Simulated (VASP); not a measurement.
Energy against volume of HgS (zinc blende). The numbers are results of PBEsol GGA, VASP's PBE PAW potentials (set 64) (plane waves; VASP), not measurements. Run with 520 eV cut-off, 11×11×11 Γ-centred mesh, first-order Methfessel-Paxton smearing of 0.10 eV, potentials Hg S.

```csv
V (Å³/atom),E (eV/atom)
23.987,-2.61916
24.752,-2.63433
25.518,-2.63915
26.283,-2.63530
```

Q: Fit these four points and predict the energy of the run at 27.049 Å³/atom.

A: A cubic in V^(−2/3), the third-order Birch-Murnaghan form, passes through the four points with V0 = 25.54 Å³/atom and B0 = 60 GPa, and gives -2.6242 eV/atom there. The run gave -2.6242 eV/atom, -0.0 meV/atom from the fit; all five points give B0 = 60 GPa.

The compound is HgS in the zinc blende structure, metacinnabar; cinnabar is the stable form. It was relaxed first.
